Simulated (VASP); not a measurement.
OSZICAR of a VASP run on ZnCu₂GeS₄ (space group I-4):

OSZICAR:
```
       N       E                     dE             d eps       ncg     rms          rms(c)
DAV:   1     0.595266719979E+03    0.59527E+03   -0.23688E+04  2065   0.196E+03
DAV:   2     0.701701161396E+02   -0.52510E+03   -0.50901E+03  1806   0.538E+02
DAV:   3    -0.287131176934E+02   -0.98883E+02   -0.97057E+02  2286   0.184E+02
DAV:   4    -0.351343049265E+02   -0.64212E+01   -0.63712E+01  2324   0.524E+01
DAV:   5    -0.354171925932E+02   -0.28289E+00   -0.28247E+00  2668   0.110E+01    0.211E+01
DAV:   6    -0.354944219582E+02   -0.77229E-01   -0.52978E+01  2622   0.117E+02    0.150E+01
DAV:   7    -0.324024739489E+02    0.30919E+01   -0.14318E+01  2337   0.101E+02    0.966E+00
DAV:   8    -0.329015688227E+02   -0.49909E+00   -0.71423E+00  2772   0.328E+01    0.524E+00
DAV:   9    -0.326348309433E+02    0.26674E+00   -0.24381E+00  2449   0.281E+01    0.926E-01
DAV:  10    -0.326342742440E+02    0.55670E-03   -0.16896E-01  2764   0.625E+00    0.316E-01
DAV:  11    -0.326355086487E+02   -0.12344E-02   -0.18185E-02  2932   0.149E+00    0.186E-01
DAV:  12    -0.326357402989E+02   -0.23165E-03   -0.35753E-03  2804   0.141E+00    0.108E-01
DAV:  13    -0.326358436289E+02   -0.10333E-03   -0.80789E-04  2892   0.585E-01    0.823E-02
DAV:  14    -0.326357901289E+02    0.53500E-04   -0.67926E-04  2636   0.529E-01    0.396E-02
DAV:  15    -0.326357949821E+02   -0.48532E-05   -0.15382E-04  2676   0.166E-01    0.137E-02
DAV:  16    -0.326357972976E+02   -0.23156E-05   -0.16155E-05  2780   0.618E-02    0.878E-03
DAV:  17    -0.326357981214E+02   -0.82378E-06   -0.49260E-06  1876   0.244E-02
   1 F= -.32635798E+02 E0= -.32635766E+02  d E =-.644191E-04
```

Problem. Which electronic solver shows in the log?

Solution. It is blocked Davidson (ALGO = Normal, or the opening steps of other solvers). The INCAR had ALGO = Normal.

Problem. Can the final energy be trusted as converged?

Solution. The calculation finished and met its thresholds. It stopped with EDIFF = 1E-6, NELM = 100 (PBE GGA, plane waves, VASP's PBE PAW potentials (set 64)).

The structure was generated: ZnCu2GeS4 was put into an ordered model structure, which need not be its known phase. The cell was not relaxed at this level.
